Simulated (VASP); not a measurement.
OSZICAR of a VASP run on Ga35MgN35:

File OSZICAR:
```
       N       E                     dE             d eps       ncg     rms          rms(c)
DAV:   1    -0.425081564366E+03   -0.42508E+03   -0.10982E-06   520   0.302E-03    0.939E-04
RMM:   2    -0.425081564355E+03    0.10894E-07   -0.33368E-07   395   0.134E-03    0.520E-04
RMM:   3    -0.425081564349E+03    0.59063E-08   -0.71560E-08   206   0.608E-04    0.331E-04
RMM:   4    -0.425081564348E+03    0.13697E-08   -0.34457E-08   163   0.538E-04
   1 F= -.42508156E+03 E0= -.42506709E+03  d E =-.289452E-01  mag=     1.0000
```

Q: Which electronic solver shows in the log?

A: It is blocked Davidson (ALGO = Normal, or the opening steps of other solvers) and then RMM-DIIS (ALGO = Fast or VeryFast). The INCAR had ALGO = Fast.

Q: How was spin treated?

A: Collinear spin (ISPIN = 2): the summary line carries one mag value, 1.00 μB in the cell.

Q: Can the final energy be trusted as converged?

A: Self-consistency was reached. It stopped with EDIFF = 1E-6, NELM = 100 (PBE GGA, plane waves, VASP's PBE PAW potentials (set 64)).  The cell is charged, with a uniform compensating background.  The supercell is sampled at Γ alone, which is coarse: total energies, pressure and levels can be off, energies of defects by several tenths of an eV.

The cell is a supercell with a defect, built from GaN (wurtzite): Mg_Ga-vac_N, charge +1. The total moment is imposed (NUPDOWN), so this need not be the lowest spin state.
